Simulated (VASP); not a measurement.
# Ac (Im-3m) in VASP: single point with PBE

Aim: the single point of Ac with PBE.

Everything below comes from runs of VASP 6.6.1. Logs are shortened: lines on timing, memory, paths and dates and some standing lists are left out, and cuts for length are marked.

## 1. The cell of the first run

It takes space group Im-3m (No. 229, cubic). The conventional cell has a = 4.215 Å, b = 4.215 Å, c = 4.215 Å, α = 90.00°, β = 90.00°, γ = 90.00°. Within 4.8 Å of Ac (site symmetry m-3m) lie 14 Ac at 3.65 to 4.22 Å.

This isn't the form of Ac at room conditions, which is fcc.

## 2. Single point, PBE

File INCAR:

```
SYSTEM = Ac
PREC     = Accurate       ! precision mode
ENCUT    = 500            ! plane-wave cutoff, eV
EDIFF    = 1E-6           ! SCF threshold, eV
ISMEAR   = -1             ! smearing method
SIGMA    = 0.13605693000000002 ! smearing width, eV
LREAL    = .FALSE.        ! projectors in reciprocal space
LASPH    = .TRUE.         ! aspherical terms in the spheres
NELM     = 200            ! most SCF steps
ALGO     = Normal         ! electronic algorithm
ISIF     = 2              ! what is computed and relaxed
LWAVE    = .FALSE.        ! write WAVECAR
LCHARG   = .FALSE.        ! write CHGCAR
GGA      = PE             ! functional
NBANDS   = 12             ! bands
GGA_COMPAT= .FALSE.      
LMAXMIX  = 6              ! l up to which the mixer works
```

File KPOINTS:

```
Automatic mesh
0
G
  11 11 11
  0 0 0
```

File POSCAR:

```
Ac
1.0
   -2.1075502967      2.1075502967      2.1075502967
    2.1075502967     -2.1075502967      2.1075502967
    2.1075502967      2.1075502967     -2.1075502967
Ac
1
Direct
    0.0000000000      0.0000000000      0.0000000000
```

Potentials or basis: VASP PAW PBE potentials, release 64 (Ac).

Launch:

```bash
cat potpaw_PBE.64/Ac/POTCAR > POTCAR
mpirun -np 1 vasp_std > vasp.out
```

OUTCAR:

```text
SYSTEM = Ac
   PREC = Accurate
   ENCUT = 500
   EDIFF = 1E-6
   ISMEAR = -1
   LREAL = .FALSE.
   LASPH = .TRUE.
   NELM = 200
   ISIF = 2
   GGA = PE

 ion  position               nearest neighbor table
   1  0.000  0.000  0.000-

  LATTYP: Found a body centered cubic cell.
 ALAT       =     4.2151005934

  Lattice vectors:

 A1 = (  -2.1075502967,   2.1075502967,   2.1075502967)
 A2 = (   2.1075502967,  -2.1075502967,   2.1075502967)
 A3 = (   2.1075502967,   2.1075502967,  -2.1075502967)

Analysis of symmetry for initial positions (statically):
=====================================================================
 Subroutine PRICEL returns:
 Original cell was already a primitive cell.

 Routine SETGRP: Setting up the symmetry group for a
 body centered cubic supercell.

 Subroutine GETGRP returns: Found 48 space group operations
 (whereof 48 operations were pure point group operations)
 out of a pool of 48 trial point group operations.

The static configuration has the point symmetry O_h .

Analysis of symmetry for dynamics (positions and initial velocities):
=====================================================================
 Subroutine PRICEL returns:
 Original cell was already a primitive cell.

 Routine SETGRP: Setting up the symmetry group for a
 body centered cubic supercell.

 Subroutine GETGRP returns: Found 48 space group operations
 (whereof 48 operations were pure point group operations)
 out of a pool of 48 trial point group operations.

The dynamic configuration has the point symmetry O_h .

 Subroutine INISYM returns: Found 48 space group operations
 (whereof 48 operations are pure point group operations),
 and found     1 'primitive' translations

----------------------------------------------------------------------------------------

                                     Primitive cell

  volume of cell :      37.4450

  direct lattice vectors                    reciprocal lattice vectors
    -2.107550297  2.107550297  2.107550297     0.000000000  0.237242262  0.237242262
     2.107550297 -2.107550297  2.107550297     0.237242262  0.000000000  0.237242262
     2.107550297  2.107550297 -2.107550297     0.237242262  0.237242262  0.000000000

  length of vectors
     3.650384193  3.650384193  3.650384193     0.335511225  0.335511225  0.335511225

  position of ions in fractional coordinates (direct lattice)
     0.000000000  0.000000000  0.000000000

  ion indices of the primitive-cell ions
   primitive index   ion index
                 1           1

----------------------------------------------------------------------------------------

 KPOINTS: Automatic mesh

Automatic generation of k-mesh.
 Grid dimensions read from file:
 generate k-points for:   11   11   11

 Generating k-lattice:

  Cartesian coordinates                     Fractional coordinates (reciprocal lattice)
     0.000000000  0.021567478  0.021567478     0.090909091  0.000000000  0.000000000
     0.021567478  0.000000000  0.021567478     0.000000000  0.090909091  0.000000000
     0.021567478  0.021567478  0.000000000     0.000000000  0.000000000  0.090909091

  Length of vectors
     0.030501020  0.030501020  0.030501020

  Shift w.r.t. Gamma in fractional coordinates (k-lattice)
     0.000000000  0.000000000  0.000000000

 Subroutine IBZKPT returns following result:
 ===========================================

 Found     56 irreducible k-points:

 Following reciprocal coordinates:
            Coordinates               Weight
  0.000000  0.000000  0.000000      1.000000
  0.090909  0.000000  0.000000     12.000000
  0.181818  0.000000  0.000000     12.000000
  0.272727  0.000000  0.000000     12.000000
  0.363636  0.000000  0.000000     12.000000
  0.454545  0.000000  0.000000     12.000000
[... 16 lines left out ...]
  0.272727  0.181818  0.090909     48.000000
  0.363636  0.181818  0.090909     24.000000
 [... further k-points ...]
   k-points           NKPTS =     56   k-points in BZ     NKDIM =     56   number of bands    NBANDS=     12
   number of dos      NEDOS =    301   number of ions     NIONS =      1
   total plane-waves  NPLWV =  21952
   dimension x,y,z NGX =    28 NGY =   28 NGZ =   28
   dimension x,y,z NGXF=    56 NGYF=   56 NGZF=   56
   ions per type =               1
   NGX,Y,Z   is equivalent  to a cutoff of  12.75, 12.75, 12.75 a.u.
   NGXF,Y,Z  is equivalent  to a cutoff of  25.50, 25.50, 25.50 a.u.
 SYSTEM =  Ac
   PREC   = accura    normal or accurate (medium, high low for compatibility)
   ISTART =      0    job   : 0-new  1-cont  2-samecut
   ICHARG =      2    charge: 1-file 2-atom 10-const
   ISPIN  =      1    spin polarized calculation?
   LNONCOLLINEAR =      F non collinear calculations
   LSORBIT =      F    spin-orbit coupling
   LASPH  =      T    aspherical Exc in radial PAW
   ENCUT  =  500.0 eV  36.75 Ry    6.06 a.u.   6.66  6.66  6.66*2*pi/ulx,y,z
   NELM   =    200;   NELMIN=  2; NELMDL= -5     # of ELM steps
   EDIFF  = 0.1E-05   stopping-criterion for ELM
   LREAL  =      F    real-space projection
   EDIFFG = 0.1E-04   stopping-criterion for IOM
   NSW    =      0    number of steps for IOM
   IBRION =     -1    ionic relax: 0-MD 1-quasi-New 2-CG
   NFREE  =      0    steps in history (QN), initial steepest desc. (CG)
   ISIF   =      2    stress and relaxation
   ISYM   =      2    0-nonsym 1-usesym 2-fastsym
   POTIM  = 0.5000    time-step for ionic-motion
   TEBEG  =    0.0;   TEEND  =   0.0 temperature during run
   PSTRESS=    0.0 pullay stress
   NELECT =      11.0000    total number of electrons
   NUPDOWN=      -1.0000    fix difference up-down
   EMIN   =  10.00;   EMAX   =-10.00  energy-range for DOS
   EFERMI =   0.00;   METHOD = LEGACY
   ISMEAR =    -1;   SIGMA  =   0.14  broadening in eV -4-tet -1-fermi 0-gaus
   EFERMI_NEDOS =   21; number of points for ismear=-14 and -15
   IALGO  =     38    algorithm
   IMIX   =      4    mixing-type and parameters
     AMIX     =   0.40;   BMIX     =  1.00
     AMIX_MAG =   1.60;   BMIX_MAG =  1.00
  volume/ion in A,a.u.               =      37.44       252.69
  Fermi-wavevector in a.u.,A,eV,Ry     =   1.088281  2.056553 16.114140  1.184356
  Thomas-Fermi vector in A             =   2.224459
   LORBIT       =      0    0 simple, 1 ext, 2 COOP (PROOUT), +10 PAW based schemes
   GGA     = PE    functional components
   LHFCALC =     F    Hartree Fock is set to
   AEXX    =    0.0000 exact exchange contribution
   IVDW    =     0    specifies the selected vdW correction
   LEPSILON=     F    determine dielectric tensor
   LRPA    =     F    only Hartree local field effects (RPA)
 non-spin polarized calculation
  energy-cutoff  :      500.00
  volume of cell :       37.44
 maximum number of plane-waves:       964
   NGX = 13   NGY = 13   NGZ = 13

 number of electron      10.9999999 magnetization

 Free energy of the ion-electron system (eV)
  ---------------------------------------------------
  ext. energy  EPLUGINS =         0.00000000
  ---------------------------------------------------
  free energy    TOTEN  =        -3.82310619 eV

  energy without entropy =       -3.69645713  energy(sigma->0) =       -3.75978166

 E-fermi :   7.6618     XC(G=0): -10.1796

 val. band max:        7.6471891090   @ k =  -0.4545   0.4545   0.0909
 cond. band min:       7.6724623545   @ k =   0.2727   0.1818   0.1818
 fundamental gap:      0.0252732454
 Fermi energy:         7.6617849601

 k-point     1 :       0.0000    0.0000    0.0000
  band No.  band energies     occupation
      1     -27.6878      2.00000
      2      -6.4466      2.00000
      3      -6.4466      2.00000
      4      -6.4466      2.00000
      5       3.3910      2.00000
      6       9.4258      0.00000
      7       9.4258      0.00000
      8       9.4258      0.00000
      9      10.8361      0.00000
     10      10.8361      0.00000
     11      10.8361      0.00000
     12      12.0040      0.00000

 k-point     2 :       0.0909    0.0000    0.0000
  band No.  band energies     occupation
      1     -27.6715      2.00000
      2      -6.6627      2.00000
      3      -6.5049      2.00000
      4      -6.4500      2.00000
      5       3.7482      2.00000
      6       9.0532      0.00007
      7       9.1102      0.00005
      8       9.6620      0.00000
      9      10.6590      0.00000
     10      10.6765      0.00000
     11      11.2581      0.00000
     12      12.3231      0.00000

 k-point     3 :       0.1818    0.0000    0.0000
  band No.  band energies     occupation
      1     -27.6272      2.00000
      2      -7.1885      2.00000
      3      -6.6568      2.00000
      4      -6.4592      2.00000
      5       4.5957      2.00000
      6       8.4493      0.00611
      7       8.5256      0.00349
      8      10.3073      0.00000
      9      10.4493      0.00000
     10      10.8468      0.00000
     11      11.9882      0.00000
     12      12.8899      0.00000
[... 286 lines left out ...]
 k-point    23 :       0.2727    0.1818    0.0909
  band No.  band energies     occupation
      1     -27.4769      2.00000
      2      -8.2466      2.00000
      3      -7.3416      2.00000
      4      -6.8431      2.00000
      5       6.7159      1.99809
      6       7.7164      0.80209
      7       8.9373      0.00017
      8      11.4278      0.00000
      9      12.0041      0.00000
     10      12.5216      0.00000
     11      12.6980      0.00000
     12      12.9378      0.00000

 k-point    24 :       0.3636    0.1818    0.0909
  band No.  band energies     occupation
      1     -27.4648      2.00000
      2      -8.2585      2.00000
      3      -7.4786      2.00000
      4      -6.8622      2.00000
      5       6.6728      1.99861
      6       7.7164      0.80184
      7       9.7086      0.00000
      8      11.4282      0.00000
      9      11.9617      0.00000
     10      12.3588      0.00000
     11      12.6336      0.00000
     12      13.3228      0.00000

 [... further k-points ...]

------------------------ aborting loop because EDIFF is reached ----------------------------------------

  FORCE on cell =-STRESS in cart. coord.  units (eV):
  Direction    XX          YY          ZZ          XY          YZ          ZX
  --------------------------------------------------------------------------------------
  -------------------------------------------------------------------------------------
  Total        1.7206212      1.7206212      1.7206212      0.0000000      0.0000000      0.0000000
  in kB       73.6210500     73.6210500     73.6210500      0.0000000      0.0000000      0.0000000
  external PRESSURE =      73.6210500 kB  Pullay stress =       0.0000000 kB

 VOLUME and BASIS-vectors are now :
 -----------------------------------------------------------------------------
  energy-cutoff  :      500.00
  volume of cell :       37.44
      direct lattice vectors                 reciprocal lattice vectors
    -2.107550297  2.107550297  2.107550297     0.000000000  0.237242262  0.237242262
     2.107550297 -2.107550297  2.107550297     0.237242262  0.000000000  0.237242262
     2.107550297  2.107550297 -2.107550297     0.237242262  0.237242262  0.000000000

 POSITION                                       TOTAL-FORCE (eV/Angst)
 -----------------------------------------------------------------------------------
      0.00000      0.00000      0.00000        -0.000000      0.000000     -0.000000
 -----------------------------------------------------------------------------------
    total drift:                                0.000000      0.000000     -0.000000

  FREE ENERGIE OF THE ION-ELECTRON SYSTEM (eV)
  ---------------------------------------------------
  free  energy   TOTEN  =        -3.8231061850 eV

  energy  without entropy=       -3.6964571253  energy(sigma->0) =       -3.75978166
```

It took 26 s on 1 thread of AMD EPYC 7R13 (Zen 3), shared host; peak memory 0.15 GiB.

Results:

- Free energy: -3.8231 eV
- Pressure: 7.4 GPa
- Band gap on the k mesh: zero (an odd number of electrons rules out a gap without spin polarisation)

Levels at points of the mesh, in eV from the Fermi level:
```tsv
k point	band 1	band 2	band 3	band 4	band 5	band 6	band 7	band 8	band 9	band 10
(0.00, 0.00, 0.00)	-35.35	-14.11	-14.11	-14.11	-4.27	1.76	1.76	1.76	3.17	3.17
```

Caveat: the cell stands under pressure; spin-orbit coupling is left out, which moves the levels of the heavy elements.

The gap in the log of VASP goes by the Fermi energy; the results here count the filled bands.